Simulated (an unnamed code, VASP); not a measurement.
## H2C15 (armchair C ribbon N=15 H edges) in two plane-wave programs

One calculation is typed for both programs; each brings its own data sets. How far apart do they land? The structure shown is the start of the unnamed-code relaxation below; VASP solves that cell, so the two are compared at the walk's first step.

Calculated with the unnamed code; plane waves, with VASP 6.6.1 beside it; PBE.

## Step 1: Set-up

The cell holds 34 atoms: 30 C and 4 H. Cell: a = 26.070 Å, b = 7.000 Å, c = 4.201 Å, α = 90.0°, β = 90.0°, γ = 90.0°. Vacuum lies along a and b. The structure's axis is c.

## Step 2: unnamed code: relaxation, PBE

The unnamed code runs on its default PAW (the set named soft_2) files.

The two programs are compared at the cell with which this relaxation starts, whose forces are those of its first step.

The input, input.yaml:

```yaml
crystal:
  lattice:
    - [26.07, 0.0, 0.0]
    - [0.0, 7.0, 0.0]
    - [0.0, 0.0, 4.2005375422]
  atoms:
    - { symbol: C, position: [0.170135642, 0.5, 0.006751533] }
    - { symbol: C, position: [0.263515998, 0.5, 0.999916799] }
    - { symbol: C, position: [0.358209949, 0.5, 0.999620146] }
    - { symbol: C, position: [0.452779777, 0.5, 0.000252998] }
    - { symbol: C, position: [0.547220223, 0.5, 0.000252998] }
    - { symbol: C, position: [0.641790051, 0.5, 0.999620146] }
    - { symbol: C, position: [0.736484002, 0.5, 0.999916799] }
    - { symbol: C, position: [0.829864358, 0.5, 0.006751533] }
    - { symbol: C, position: [0.170135642, 0.5, 0.3265818] }
    - { symbol: C, position: [0.263515998, 0.5, 0.333416535] }
    - { symbol: C, position: [0.358209949, 0.5, 0.333713187] }
    - { symbol: C, position: [0.452779777, 0.5, 0.333080335] }
    - { symbol: C, position: [0.547220223, 0.5, 0.333080335] }
    - { symbol: C, position: [0.641790051, 0.5, 0.333713187] }
    - { symbol: C, position: [0.736484002, 0.5, 0.333416535] }
    - { symbol: C, position: [0.829864358, 0.5, 0.3265818] }
    - { symbol: H, position: [0.133390671, 0.5, 0.446646174] }
    - { symbol: H, position: [0.866609329, 0.5, 0.446646174] }
    - { symbol: C, position: [0.216322889, 0.5, 0.498790957] }
    - { symbol: C, position: [0.311015735, 0.5, 0.500603274] }
    - { symbol: C, position: [0.405412522, 0.5, 0.500146895] }
    - { symbol: C, position: [0.5, 0.5, 0.499749841] }
    - { symbol: C, position: [0.594587478, 0.5, 0.500146895] }
    - { symbol: C, position: [0.688984265, 0.5, 0.500603274] }
    - { symbol: C, position: [0.783677111, 0.5, 0.498790957] }
    - { symbol: C, position: [0.216322889, 0.5, 0.834542376] }
    - { symbol: C, position: [0.311015735, 0.5, 0.832730059] }
    - { symbol: C, position: [0.405412522, 0.5, 0.833186438] }
    - { symbol: C, position: [0.5, 0.5, 0.833583493] }
    - { symbol: C, position: [0.594587478, 0.5, 0.833186438] }
    - { symbol: C, position: [0.688984265, 0.5, 0.832730059] }
    - { symbol: C, position: [0.783677111, 0.5, 0.834542376] }
    - { symbol: H, position: [0.133390671, 0.5, 0.886687159] }
    - { symbol: H, position: [0.866609329, 0.5, 0.886687159] }
kpoints:
  mp_grid: { grid: [1, 1, 15] }
  band_path: { path: ["Γ", Z], npoints: 90 }
scf:
  occupations: { method: fermi_dirac, width: 0.05 }
hamiltonian:
  xc: pbe
relax:
  max_steps: 40
  f_tol: 0.02
output:
  stress: true
```

Launch:

```console
$ dft run input.yaml --threads 4 --pin off --max-ram 16384MiB --backend cpu --events-out ev --progress --plain --runs-dir out
```

Numbers of over 12 decimals in the logs are rounded to 6 here.

The program printed:

```text
Warning: output.stress: scf.convergence.dr2_threshold = 1e-7 eV (the SCF's general default) is looser than the 3.4e-9 eV advised for a printed stress (1e-10 eV for each atom of the cell: 34). What an SCF threshold leaves in a stress goes as its square root, and in the free energy as the threshold itself, and one threshold admits the most on a small cell: [figures from the program's tests cut] Every solve of this run  [...]
Engine: dft, aarch64-unknown-linux-gnu
Pseudopotentials: kind: paw
Pseudopotential: C, paw, valence charge 4, recommended cutoff 420 eV (normal), C.paw
Pseudopotential: H, paw, valence charge 1, recommended cutoff 420 eV (normal), H.paw
Functional definition: PBE
  parameter kappa = 0.804
  parameter beta = 0.066725
  exchange = pbe_x(kappa = kappa, mu = beta*pi^2/3)
  correlation = pbe_c(beta = beta)
Crystal: 34 atoms, lattice volume = 766.556 Å³
Basis set: ecut = 420 eV, 14927 PW (Γ), exchange–correlation on 360×96×60 points (8 copies of the dense FFT grid, shifted against one another)
Bands: 96, of which v1, the nominal top of the filled ones, is band 62 counted from 1 (61 counted from 0)
Symmetry: 8 space group operations
Space group: Pmmm (ITA 47), of the structure as read, at distance tolerance 9.2e-5 Å
k-points: 8 of 15
Non-local potential: C, projectors of the file, l = 0: 2, l = 1: 2, l = 2: 1
Non-local potential: H, projectors of the file, l = 0: 2, l = 1: 1
PAW form: soft (Blöchl's): semilocal exchange-correlation on the pseudo side does not see the compensation charge
PAW one-centre angular grid: C, 110 points (default); XC on 64 Gauss nodes
PAW one-centre angular grid: H, 110 points (default); XC on 64 Gauss nodes
Initial density: superposition of atomic densities (neutral atoms: chi_scale 0, normalization atom), corrected by the library's trained network
Initial wavefunctions: pseudopotential atomic-orbital guess
Functional: x = pbe(κ = 0.804, μ = 0.219515), c = pbe(β = 0.066725)
SCF iter   1: F=—  HF=-7591.108155 eV  |F-HF|=—  |Δ(HF+E_count)|=         —  Δρ=2.57e-3  dr2=1.45e-1  ethr=1.77e-3  ⟨swp⟩=10.2  Hψ=4601  notcnv=0  defer=141
preconditioner: auto → LDOS  [insulator: Δε(μ)=0.244 eV  Ē_g=14.591 eV  σ=0.050 eV  W_gap=0.84  n_scr=118 (ndim 8)  ℏωp=14.9 eV  f_vac=0.581  D(μ)=0.39/eV (n_scr^D=2)  ε∞_Penn≈2.0  β→1.0]
SCF iter   2: F=—  HF=-7591.170548 eV  |F-HF|=—  |Δ(HF+E_count)|=   6.24e-2  Δρ=3.29e-3  dr2=4.22e-1  ethr=1.17e-4  ⟨swp⟩=3.0  Hψ=1453  notcnv=0  defer=215
SCF iter   3: F=—  HF=-7591.086250 eV  |F-HF|=—  |Δ(HF+E_count)|=   8.43e-2  Δρ=1.13e-3  dr2=3.04e-2  ethr=1.17e-4  ⟨swp⟩=3.2  Hψ=1204  notcnv=0  defer=215
SCF iter   4: F=—  HF=-7591.079101 eV  |F-HF|=—  |Δ(HF+E_count)|=   7.15e-3  Δρ=3.20e-4  dr2=2.04e-3  ethr=2.45e-5  ⟨swp⟩=2.1  Hψ=1043  notcnv=0  defer=217
SCF iter   5: F=—  HF=-7591.078869 eV  |F-HF|=—  |Δ(HF+E_count)|=   2.33e-4  Δρ=7.26e-5  dr2=7.35e-5  ethr=1.65e-6  ⟨swp⟩=2.0  Hψ=1069  notcnv=0  defer=216
SCF iter   6: F=-7591.078962 eV  HF=-7591.078949 eV  |F-HF|=1.36e-5  |Δ(HF+E_count)|=   7.99e-5  Δρ=2.72e-5  dr2=8.47e-6  ethr=8.06e-9  ⟨swp⟩=3.0  Hψ=2825  notcnv=0
SCF 1 converged in 6 iterations: F = -7591.078962 eV  dr2 = 8.47e-6
  greatest PAW one-centre occupation: 0.685 electrons in one spin orbital (limit 2), on the C atom at site 8 (counted from 0), in its partial waves of l = 0
relax step   1: F+E_penalty+E_count = -7591.07896223 eV  Δ(F+E_penalty+E_count) = +0.000e0 eV  max|allowed force component| = 7.573e-1 eV/Å  Δτ_max = 0.0000 Å  (6 SCF iters, dr2 threshold 1.00e-5 eV, accepted)
Initial density: handed on by an earlier stage of this run
Initial wavefunctions: those handed on with the density
iter 1 solved again at ethr=4.10e-5 eV; its pass at ethr=3.10e-3 eV (dr2=5.09e-2 eV) is discarded
SCF iter   1: F=—  HF=-7591.128446 eV  |F-HF|=—  |Δ(HF+E_count)|=         —  Δρ=3.52e-3  dr2=4.60e-2  ethr=4.10e-5  ⟨swp⟩=2.0  Hψ=2464  notcnv=0  defer=216
[...]
E_nonlocal   = 831.060796
  E_hartree    = 12739.651796
  E_xc         = -1479.364119
  E_vxc        = -1833.222347  (∫ρ·V_xc dr)
  E_paw        = -2984.446323  (= ΣΔE_a)
  E_vpaw       = -209.165822  (= ΣTr[D̂ρ^β])
  E_aug_tail   = -0.005390  (compensation charges beyond the density's cutoff)
  E_ewald      = 8699.779774
  E_smearing   = -0.003078  (= −TS)
  E_closure    = 0.000000  (closes the sum)
  Σ components = -7591.122150   (vs F -7591.122150, Δ=0.00e0)
--- Forces (eV/Å), atoms counted from 1 ---
  atom   1  C     -0.00232569    -0.00000000     0.00345891
  atom   2  C     -0.00040666     0.00000000    -0.00245331
  atom   3  C     -0.00076660    -0.00000000    -0.00302652
  atom   4  C      0.00101872     0.00000000    -0.00130556
  atom   5  C     -0.00101872    -0.00000000    -0.00130556
  atom   6  C      0.00076660     0.00000000    -0.00302652
  atom   7  C      0.00040666     0.00000000    -0.00245331
  atom   8  C      0.00232569    -0.00000000     0.00345891
  atom   9  C     -0.00232569     0.00000000    -0.00345891
  atom  10  C     -0.00040666    -0.00000000     0.00245331
  atom  11  C     -0.00076660    -0.00000000     0.00302652
  atom  12  C      0.00101872     0.00000000     0.00130556
  atom  13  C     -0.00101872    -0.00000000     0.00130556
  atom  14  C      0.00076660     0.00000000     0.00302652
  atom  15  C      0.00040666    -0.00000000     0.00245331
  atom  16  C      0.00232569     0.00000000    -0.00345891
  atom  17  H      0.00388242     0.00000000    -0.00190609
  atom  18  H     -0.00388242     0.00000000    -0.00190609
  atom  19  C     -0.00125375     0.00000000    -0.00482289
  atom  20  C      0.00166893    -0.00000000    -0.00171949
  atom  21  C     -0.00105224     0.00000000    -0.00103532
  atom  22  C      0.00000000    -0.00000000    -0.00300891
  atom  23  C      0.00105224     0.00000000    -0.00103532
  atom  24  C     -0.00166893     0.00000000    -0.00171949
  atom  25  C      0.00125375     0.00000000    -0.00482289
  atom  26  C     -0.00125375    -0.00000000     0.00482289
  atom  27  C      0.00166893    -0.00000000     0.00171949
  atom  28  C     -0.00105224    -0.00000000     0.00103532
  atom  29  C     -0.00000000     0.00000000     0.00300891
  atom  30  C      0.00105224    -0.00000000     0.00103532
  atom  31  C     -0.00166893     0.00000000     0.00171949
  atom  32  C      0.00125375    -0.00000000     0.00482289
  atom  33  H      0.00388242    -0.00000000     0.00190609
  atom  34  H     -0.00388242    -0.00000000     0.00190609
  max |Σ_I F_I| component: 3.69e-18 eV/Å
--- Stress (GPa, compression-positive) ---
       -0.007810       0.000000      -0.000000
        0.000000       0.129505       0.000000
       -0.000000       0.000000       6.917221
  P = ⅓ Tr σ = 2.3463 GPa (23.463 kbar)
--- Band table (eV; the first three rows and the last of 8) ---
  k-point 0: bands = [... 58 lower, -1.4804, -0.8956, -0.8355, -0.1461, 0.1267, 0.7919, 0.8574, 1.3354, ... 30 higher]
  k-point 1: bands = [... 58 lower, -1.6850, -1.1488, -0.9376, -0.6156, 0.5855, 0.8687, 1.1159, 1.5622, ... 30 higher]
  k-point 2: bands = [... 58 lower, -1.9147, -1.6786, -1.2031, -1.2000, 1.0632, 1.1410, 1.6642, 1.7367, ... 30 higher]
  k-point 7: bands = [... 58 lower, -3.2071, -2.9304, -2.6594, -2.5281, 1.7280, 1.9405, 2.2248, 2.7294, ... 30 higher]
--- Relaxed structure (4 steps of the walk, 4 accepted, 0 SCFs on fresh bases) ---
  F+E_penalty+E_count = -7591.12214999 eV   max|allowed force component| = 4.823e-3 eV/Å
  atoms:
    - { symbol: C, position: [0.168715, 0.5, 0.00482012] }
    - { symbol: C, position: [0.262641, 0.5, 0.999182] }
    - { symbol: C, position: [0.357693, 0.5, 0.999009] }
    - { symbol: C, position: [0.452601, 0.5, -0.000464783] }
    - { symbol: C, position: [0.547399, 0.5, -0.000464783] }
    - { symbol: C, position: [0.642307, 0.5, 0.999009] }
    - { symbol: C, position: [0.737359, 0.5, 0.999182] }
    - { symbol: C, position: [0.831285, 0.5, 0.00482012] }
    - { symbol: C, position: [0.168715, 0.5, 0.328513] }
    - { symbol: C, position: [0.262641, 0.5, 0.334151] }
    - { symbol: C, position: [0.357693, 0.5, 0.334324] }
    - { symbol: C, position: [0.452601, 0.5, 0.333798] }
    - { symbol: C, position: [0.547399, 0.5, 0.333798] }
    - { symbol: C, position: [0.642307, 0.5, 0.334324] }
    - { symbol: C, position: [0.737359, 0.5, 0.334151] }
    - { symbol: C, position: [0.831285, 0.5, 0.328513] }
    - { symbol: H, position: [0.132210, 0.5, 0.452781] }
    - { symbol: H, position: [0.867790, 0.5, 0.452781] }
    - { symbol: C, position: [0.215303, 0.5, 0.498049] }
    - { symbol: C, position: [0.310308, 0.5, 0.499880] }
    - { symbol: C, position: [0.405064, 0.5, 0.499409] }
    - { symbol: C, position: [0.500000, 0.5, 0.499124] }
    - { symbol: C, position: [0.594936, 0.5, 0.499409] }
    - { symbol: C, position: [0.689692, 0.5, 0.499880] }
    - { symbol: C, position: [0.784697, 0.5, 0.498049] }
    - { symbol: C, position: [0.215303, 0.5, 0.835284] }
    - { symbol: C, position: [0.310308, 0.5, 0.833453] }
    - { symbol: C, position: [0.405064, 0.5, 0.833925] }
    - { symbol: C, position: [0.500000, 0.5, 0.834209] }
    - { symbol: C, position: [0.594936, 0.5, 0.833925] }
    - { symbol: C, position: [0.689692, 0.5, 0.833453] }
    - { symbol: C, position: [0.784697, 0.5, 0.835284] }
    - { symbol: H, position: [0.132210, 0.5, 0.880553] }
    - { symbol: H, position: [0.867790, 0.5, 0.880553] }
```

Wall time 1.9 min (4 threads of Arm Neoverse V2, shared host); peak memory 3.8 GiB.

## Step 3: VASP: single point, PBE, start cell, pair 1

The same cell, functional, mesh and smearing now go to VASP, with its own data sets.

Lines of VASP's logs that name or quote its potential files are left out.

The input, INCAR:

```
SYSTEM = H2C15
PREC = Accurate
ENCUT = 520
EDIFF = 1E-06
NELM = 120
ISMEAR = -1
SIGMA = 0.05
LREAL = Auto
ALGO = Normal
GGA = PE
NBANDS = 88
LORBIT = 11
LWAVE = .FALSE.
LCHARG = .FALSE.
ISIF = 2
LASPH = .TRUE.
GGA_COMPAT = .FALSE.
EFERMI = MIDGAP
KPAR = 4
```

The input, POSCAR:

```
H2C15
1.0
   26.0700000000      0.0000000000      0.0000000000
    0.0000000000      7.0000000000      0.0000000000
    0.0000000000      0.0000000000      4.2005375422
C H
30 4
Direct
    0.1701356348      0.5000000000      0.0067515713
    0.2635159954      0.5000000000      0.9999167863
    0.3582099348      0.5000000000      0.9996201576
    0.4527797852      0.5000000000      0.0002531173
    0.5472202148      0.5000000000      0.0002531173
    0.6417900652      0.5000000000      0.9996201576
    0.7364840046      0.5000000000      0.9999167863
    0.8298643652      0.5000000000      0.0067515713
    0.1701356348      0.5000000000      0.3265818279
    0.2635159954      0.5000000000      0.3334166130
    0.3582099348      0.5000000000      0.3337132417
    0.4527797852      0.5000000000      0.3330802820
    0.5472202148      0.5000000000      0.3330802820
    0.6417900652      0.5000000000      0.3337132417
    0.7364840046      0.5000000000      0.3334166130
    0.8298643652      0.5000000000      0.3265818279
    0.2163228999      0.5000000000      0.4987909235
    0.3110157269      0.5000000000      0.5006033106
    0.4054125048      0.5000000000      0.5001469405
    0.5000000000      0.5000000000      0.4997498484
    0.5945874952      0.5000000000      0.5001469405
    0.6889842731      0.5000000000      0.5006033106
    0.7836771001      0.5000000000      0.4987909235
    0.2163228999      0.5000000000      0.8345424758
    0.3110157269      0.5000000000      0.8327300887
    0.4054125048      0.5000000000      0.8331864588
    0.5000000000      0.5000000000      0.8335835509
    0.5945874952      0.5000000000      0.8331864588
    0.6889842731      0.5000000000      0.8327300887
    0.7836771001      0.5000000000      0.8345424758
    0.1333906789      0.5000000000      0.4466461688
    0.8666093211      0.5000000000      0.4466461688
    0.1333906789      0.5000000000      0.8866872305
    0.8666093211      0.5000000000      0.8866872305
```

The input, KPOINTS:

```
Automatic mesh
0
Gamma
1 1 15
0 0 0
```

PAW data sets: C and H (PBE family, release 64).

Launch:

```console
$ mpirun -np 4 vasp_std
```

The program printed:

```text
[banner, memory and clock lines left out]
running    4 mpi-ranks, on    1 nodes
[...]
LDA part: xc-table for (Slater+PW92), standard interpolation
 POSCAR, INCAR and KPOINTS ok, starting setup
[...]
entering main loop
       N       E                     dE             d eps       ncg     rms          rms(c)
DAV:   1     0.941993829554E+03    0.94199E+03   -0.52110E+04  1416   0.115E+03
DAV:   2    -0.167069726830E+03   -0.11091E+04   -0.10478E+04  1984   0.275E+02
DAV:   3    -0.309108101655E+03   -0.14204E+03   -0.14112E+03  1688   0.102E+02
DAV:   4    -0.313251275389E+03   -0.41432E+01   -0.41317E+01  1776   0.211E+01
[...]
DAV:  21    -0.289609591784E+03   -0.33634E-05   -0.34865E-07  1080   0.177E-03    0.622E-04
DAV:  22    -0.289609593875E+03   -0.20915E-05   -0.17502E-07  1080   0.112E-03    0.105E-04
DAV:  23    -0.289609594434E+03   -0.55911E-06   -0.51567E-08  1024   0.565E-04
   1 F= -.28960959E+03 E0= -.28960761E+03  d E =-.396154E-02
```

OUTCAR, selected parts (step 3):

```text
  Total        6.7842171      0.3270449     38.6760979      0.0000000      0.0000000      0.0000000
  in kB       14.1796782      0.6835559     80.8368332      0.0000000      0.0000000      0.0000000
  external PRESSURE =      31.9000224 kB  Pullay stress =       0.0000000 kB

 POSITION                                       TOTAL-FORCE (eV/Angst)
 -----------------------------------------------------------------------------------
      4.43544      3.50000      0.02836        -0.179540     -0.000000     -0.776570
      6.86986      3.50000      4.20019        -0.004666     -0.000000     -0.341334
      9.33853      3.50000      4.19894         0.020607     -0.000000     -0.259192
     11.80397      3.50000      0.00106        -0.021895     -0.000000     -0.310145
     14.26603      3.50000      0.00106         0.021895     -0.000000     -0.310145
     16.73147      3.50000      4.19894        -0.020607     -0.000000     -0.259192
     19.20014      3.50000      4.20019         0.004666     -0.000000     -0.341334
     21.63456      3.50000      0.02836         0.179540     -0.000000     -0.776570
      4.43544      3.50000      1.37182        -0.179540      0.000000      0.776570
      6.86986      3.50000      1.40053        -0.004666     -0.000000      0.341334
      9.33853      3.50000      1.40178         0.020607     -0.000000      0.259192
     11.80397      3.50000      1.39912        -0.021895     -0.000000      0.310145
     14.26603      3.50000      1.39912         0.021895      0.000000      0.310145
     16.73147      3.50000      1.40178        -0.020607     -0.000000      0.259192
[...]
-----------------------------------------------------------------------------------
    total drift:                                0.000000      0.000000      0.000083

  FREE ENERGIE OF THE ION-ELECTRON SYSTEM (eV)
  ---------------------------------------------------
  free  energy   TOTEN  =      -289.6095944342 eV

  energy  without entropy=     -289.6056328963  energy(sigma->0) =     -289.60761367

[... 3 further parts left out ...]
[key lines of the parts left out:]
E-fermi :  -0.8139
```

## Step 4: Side by side

Known differences besides the potentials themselves: the cutoff is 420 eV in the unnamed code and 520 eV in VASP (PREC = Accurate, projectors in real space). Total energies have different zeros and are not compared.

Forces on 7 of the 34 atoms, those with the largest forces and the largest differences (eV/Å; atoms numbered as in POSCAR):

| atom | unnamed code x, y, z | VASP x, y, z |
| --- | --- | --- |
| C1 | -0.158, 0.000, -0.757 | -0.180, 0.000, -0.777 |
| C7 | 0.001, 0.000, -0.338 | 0.005, 0.000, -0.341 |
| C8 | 0.158, 0.000, -0.757 | 0.180, 0.000, -0.777 |
| C9 | -0.158, 0.000, 0.757 | -0.180, 0.000, 0.777 |
| C10 | -0.001, 0.000, 0.338 | -0.005, 0.000, 0.341 |
| C15 | 0.001, 0.000, 0.338 | 0.005, 0.000, 0.341 |
| C16 | 0.158, 0.000, 0.757 | 0.180, 0.000, 0.777 |

The forces differ by 7.0 meV/Å r.m.s., which is 3.2 % of the r.m.s. force of 0.220 eV/Å (both taken over all components).

## Step 5: unnamed code: relaxation, PBE

The two programs are compared at the cell with which this relaxation starts, whose forces are those of its first step. The cell compared in this pair holds 797.84 Å³, against 766.56 Å³ for the pair before.

The structure compared here is the start of the unnamed-code relaxation; VASP solves that cell, so the two are compared at the walk's first step.

Edit input.yaml of step 2 so:

```diff
@@ -4,3 +4,3 @@
     - [0.0, 7.0, 0.0]
-    - [0.0, 0.0, 4.2005375422]
+    - [0.0, 0.0, 4.3719880541]
   atoms:
@@ -41,3 +41,3 @@
 kpoints:
-  mp_grid: { grid: [1, 1, 15] }
+  mp_grid: { grid: [1, 1, 14] }
   band_path: { path: ["Γ", Z], npoints: 90 }
```

Launch:

```console
$ dft run input.yaml --threads 4 --pin off --max-ram 16384MiB --backend cpu --events-out ev --progress --plain --runs-dir out
```

The program printed:

```text
[...]
Crystal: 34 atoms, lattice volume = 797.844 Å³
Basis set: ecut = 420 eV, 15623 PW (Γ), exchange–correlation on 360×96×60 points (8 copies of the dense FFT grid, shifted against one another)
Bands: 96, of which v1, the nominal top of the filled ones, is band 62 counted from 1 (61 counted from 0)
Symmetry: 8 space group operations
[...]
k-points: 8 of 14
[...]
- { symbol: C, position: [0.828599, 0.500000, 0.00866567] }
[...]
- { symbol: H, position: [0.134424, 0.500000, 0.440465] }
    - { symbol: H, position: [0.865576, 0.500000, 0.440465] }
[...]
- { symbol: C, position: [0.5, 0.500000, 0.833259] }
    - { symbol: C, position: [0.594289, 0.500000, 0.832698] }
    - { symbol: C, position: [0.688366, 0.500000, 0.832239] }
    - { symbol: C, position: [0.782804, 0.500000, 0.834152] }
    - { symbol: H, position: [0.134424, 0.500000, 0.892868] }
    - { symbol: H, position: [0.865576, 0.500000, 0.892868] }
[key lines of the parts left out:]
P = ⅓ Tr σ = -2.0436 GPa (-20.436 kbar)
```

Elapsed: 2.1 min, on 4 threads of Arm Neoverse V2, shared host; peak memory 3.9 GiB.

(Continued in part 2 of 2.)

[Lines on the potential files, build, host, timing and source positions are cut from VASP's logs without a mark.]

[Logs are printed without paths, hosts, clocks, repeated set-up lines and the standing remarks that a program may print on its own settings, such as how far it seeks lower states.]

[Hosts, paths, dates, database ids (printed as entryN), source tags and the programs' standing remarks are cut or masked in the printed files.]

[VASP runs that did not converge can be left out without a line of their own.]
